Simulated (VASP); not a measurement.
# TeWSe in VASP: single point with HSE06

Aim: the single point of TeWSe with HSE06.

Program: VASP 6.6.1. These are calculated values, not measurements. Logs are shortened: lines on timing, memory, paths and dates and some standing lists are left out, and cuts for length are marked.

## 1. The slab as given

The cell holds a slab with vacuum, 3 atoms: a = 3.411 Å, b = 3.411 Å, c = 25.320 Å, α = 90.00°, β = 90.00°, γ = 120.00°.

The cell was built by a generator and needn't be a form met in nature.

## 2. Single point, HSE06

Input file POSCAR:

```
TeWSe
1.0
    3.4112733953      0.0000000000      0.0000000000
   -1.7056366976      2.9542494195      0.0000000000
    0.0000000000      0.0000000000     25.3200000000
Se W Te
1 1 1
Direct
    0.0000000000      0.0000000000      0.5661144735
    0.3333333333      0.6666666667      0.6294353862
    0.0000000000      0.0000000000      0.7025743165
```

Input file INCAR.step1:

```
PREC = Accurate ; ENCUT = 520
EDIFF = 1E-5 ; ISMEAR = 0
SIGMA = 0.04 ; LREAL = False
LASPH = True ; NELM = 100
ALGO = Normal ; ISIF = 2
LWAVE = True ; LCHARG = False
LDIPOL = True ; IDIPOL = 3
DIPOL = 0.5 0.5 0.633 ; GGA = PE
NBANDS = 20
```

Input file INCAR.step2:

```
PREC = Accurate ; ENCUT = 520
EDIFF = 1E-6 ; ISMEAR = 0
SIGMA = 0.04 ; LREAL = False
LASPH = True ; NELM = 100
ALGO = Normal ; ISIF = 2
LWAVE = False ; LCHARG = False
LDIPOL = True ; IDIPOL = 3
DIPOL = 0.5 0.5 0.633 ; GGA = PE
LHFCALC = True ; HFSCREEN = 0.2079
PRECFOCK = Normal ; ISTART = 1
NBANDS = 20
```

Input file KPOINTS:

```
Automatic mesh
0
Gamma
  6 6 1
```

Potentials or basis: VASP PAW PBE potentials, release 64 (Se, W_sv, Te).

Started as:

```console
> cat potpaw_PBE.64/Se/POTCAR potpaw_PBE.64/W_sv/POTCAR potpaw_PBE.64/Te/POTCAR > POTCAR
> cp INCAR.step1 INCAR
> mpirun -np 1 vasp_std > vasp.out
> cp INCAR.step2 INCAR
> mpirun -np 1 vasp_std > vasp.out
```

OUTCAR:

```text
PREC = Accurate
   ENCUT = 520
   EDIFF = 1E-6
   ISMEAR = 0
   LREAL = False
   LASPH = True
   NELM = 100
   ISIF = 2
   GGA = PE
   LHFCALC = True
   HFSCREEN = 0.2079
   PRECFOCK = Normal
   ISTART = 1

 ion  position               nearest neighbor table
   1  0.000  0.000  0.566-   2 2.54   2 2.54   2 2.54
   2  0.333  0.667  0.629-   1 2.54   1 2.54   1 2.54   3 2.70   3 2.70   3 2.70
   3  0.000  0.000  0.703-   2 2.70   2 2.70   2 2.70

  LATTYP: Found a hexagonal cell.
 ALAT       =     3.4112733953
 C/A-ratio  =     7.4224481787

  Lattice vectors:

 A1 = (   3.4112733953,   0.0000000000,   0.0000000000)
 A2 = (  -1.7056366976,   2.9542494195,   0.0000000000)
 A3 = (   0.0000000000,   0.0000000000,  25.3200000000)

Analysis of symmetry for initial positions (statically):
=====================================================================
 Subroutine PRICEL returns:
 Original cell was already a primitive cell.

 Routine SETGRP: Setting up the symmetry group for a
 hexagonal supercell.

 Subroutine GETGRP returns: Found  6 space group operations
 (whereof  6 operations were pure point group operations)
 out of a pool of 24 trial point group operations.

The static configuration has the point symmetry C_3v.

Analysis of symmetry for dynamics (positions and initial velocities):
=====================================================================
 Subroutine PRICEL returns:
 Original cell was already a primitive cell.

 Routine SETGRP: Setting up the symmetry group for a
 hexagonal supercell.

 Subroutine GETGRP returns: Found  6 space group operations
 (whereof  6 operations were pure point group operations)
 out of a pool of 24 trial point group operations.

The dynamic configuration has the point symmetry C_3v.

 Subroutine INISYM returns: Found  6 space group operations
 (whereof  6 operations are pure point group operations),
 and found     1 'primitive' translations

----------------------------------------------------------------------------------------

                                     Primitive cell

  volume of cell :     255.1687

  direct lattice vectors                    reciprocal lattice vectors
     3.411273395  0.000000000  0.000000000     0.293145663  0.169247727  0.000000000
    -1.705636698  2.954249419  0.000000000     0.000000000  0.338495455  0.000000000
     0.000000000  0.000000000 25.320000000     0.000000000  0.000000000  0.039494471

  length of vectors
     3.411273395  3.411273395 25.320000000     0.338495455  0.338495455  0.039494471

  position of ions in fractional coordinates (direct lattice)
     0.000000000  0.000000000  0.566114474
     0.333333333  0.666666667  0.629435386
[... 78 lines left out ...]
   IALGO  =     38    algorithm
   IMIX   =      1    mixing-type and parameters
     AMIX     =   0.40;   BMIX     =  1.00
     AMIX_MAG =   1.60;   BMIX_MAG =  1.00
  volume/ion in A,a.u.               =      85.06       573.99
  Fermi-wavevector in a.u.,A,eV,Ry     =   0.764640  1.444959  7.954970  0.584674
  Thomas-Fermi vector in A             =   1.864586
   LORBIT       =      0    0 simple, 1 ext, 2 COOP (PROOUT), +10 PAW based schemes
   GGA     = PE    functional components
   LHFCALC =     T    Hartree Fock is set to
   PRECFOCK=normal    Normal, Fast or Accurate (Low or Medium for compatibility)
   ENCUT4O =  -1.0   cutoff for four orbital integrals eV
   NKREDX  =     1    reduce k-point grid by
   NKREDY  =     1    reduce k-point grid by
   NKREDZ  =     1    reduce k-point grid by
   AEXX    =    0.2500 exact exchange contribution
   HFSCREEN=    0.2079 screening length (either q_TF or 0.3 A-1)
   HFSCREENC=   0.2079 screening length for correlation (either q_TF or 0.3 A-1)
   ENCUTFOCK=  -1.0 apply spherical cutoff to Coloumb kernel
   IVDW    =     0    specifies the selected vdW correction
   LEPSILON=     F    determine dielectric tensor
   LRPA    =     F    only Hartree local field effects (RPA)
 non-spin polarized calculation
 Gauss-broadening in eV      SIGMA  =   0.04
  energy-cutoff  :      520.00
  volume of cell :      255.17
 maximum number of plane-waves:      6897
 NGX is ok and might be reduce to    28
  NGX = 20; NGY = 20; NGZ =150

 number of electron      26.0000001 magnetization

 dipolmoment           0.000000      0.000000     -0.037817 electrons x Angstroem

 Free energy of the ion-electron system (eV)
  ---------------------------------------------------
  ext. energy  EPLUGINS =         0.00000000
  ---------------------------------------------------
  free energy    TOTEN  =       -24.46149095 eV

  energy without entropy =      -24.46149095  energy(sigma->0) =      -24.46149095

 E-fermi :  -1.8613     XC(G=0):  -2.7511

 val. band max:       -2.1224698494   @ k =   0.3333   0.3333   0.0000
 cond. band min:      -0.3037588733   @ k =   0.3333   0.3333   0.0000
 fundamental gap:      1.8187109760
 Fermi energy:        -1.8613052879

 k-point     1 :       0.0000    0.0000    0.0000
  band No.  band energies     occupation
      1     -80.0887      2.00000
      2     -42.8717      2.00000
      3     -42.7535      2.00000
      4     -42.7535      2.00000
      5     -17.7157      2.00000
      6     -15.9629      2.00000
[... 150 lines left out ...]
     19       4.3993      0.00000
     20       6.7743      0.00000

------------------------ aborting loop because EDIFF is reached ----------------------------------------

 vacuum level on the upper side and lower side of the slab       (xc-potential included)        -0.335         0.331

  FORCE on cell =-STRESS in cart. coord.  units (eV):
  Direction    XX          YY          ZZ          XY          YZ          ZX
  --------------------------------------------------------------------------------------
  -------------------------------------------------------------------------------------
  Total       -0.4469781     -0.4469781     -0.2393233     -0.0000000      0.0000000      0.0000000
  in kB       -2.8065285     -2.8065285     -1.5026856     -0.0000000      0.0000000      0.0000000
  external PRESSURE =      -2.3719142 kB  Pullay stress =       0.0000000 kB

 VOLUME and BASIS-vectors are now :
 -----------------------------------------------------------------------------
  energy-cutoff  :      520.00
  volume of cell :      255.17
      direct lattice vectors                 reciprocal lattice vectors
     3.411273395  0.000000000  0.000000000     0.293145663  0.169247727  0.000000000
    -1.705636698  2.954249419  0.000000000     0.000000000  0.338495455  0.000000000
     0.000000000  0.000000000 25.320000000     0.000000000  0.000000000  0.039494471

 POSITION                                       TOTAL-FORCE (eV/Angst)
 -----------------------------------------------------------------------------------
      0.00000      0.00000     14.33402        -0.000000     -0.000000      0.009451
     -0.00000      1.96950     15.93730         0.000000      0.000000      0.105960
      0.00000      0.00000     17.78918        -0.000000     -0.000000     -0.115411
 -----------------------------------------------------------------------------------
    total drift:                                0.000025     -0.000012     -0.000813

  FREE ENERGIE OF THE ION-ELECTRON SYSTEM (eV)
  ---------------------------------------------------
  free  energy   TOTEN  =       -24.4614909466 eV

  energy  without entropy=      -24.4614909466  energy(sigma->0) =      -24.46149095

 vacuum level on the upper side and lower side of the slab         2.821         3.514
```

OSZICAR.step1:

```text
N       E                     dE             d eps       ncg     rms          rms(c)
DAV:   1     0.171311225907E+03    0.17131E+03   -0.12861E+04   344   0.997E+02
DAV:   2    -0.687777081959E+01   -0.17819E+03   -0.17414E+03   376   0.216E+02
DAV:   3    -0.209850289444E+02   -0.14107E+02   -0.14033E+02   400   0.599E+01
[... 12 lines left out ...]
DAV:  16    -0.204172425588E+02   -0.10699E-03   -0.24989E-05   308   0.178E-02    0.897E-03
DAV:  17    -0.204173102886E+02   -0.67730E-04   -0.33768E-06   264   0.103E-02    0.499E-03
DAV:  18    -0.204173524506E+02   -0.42162E-04   -0.12090E-06   260   0.490E-03    0.572E-03
DAV:  19    -0.204173708223E+02   -0.18372E-04   -0.73522E-07   236   0.485E-03    0.191E-03
DAV:  20    -0.204173780414E+02   -0.72191E-05   -0.22218E-07   228   0.162E-03
   1 F= -.20417378E+02 E0= -.20417378E+02  d E =-.494028E-31
```

It took 12 min on 1 thread of Intel Xeon 6975P-C (Granite Rapids), shared host; peak memory 0.55 GiB.

What came out:

```yaml
Free_energy: -24.4615 eV
Largest_force: 0.115 eV/Å
Band_gap_on_the_k_mesh: 1.82 eV, direct
```

Forces on the atoms (eV/Å):
```
Se   0.000  0.000  0.009
W    0.000  0.000  0.106
Te   0.000  0.000 -0.115
```

Caveat: the PAW data sets were made with another functional, which shifts forces and pressure a little; spin-orbit coupling is left out, which moves the levels of the heavy elements.
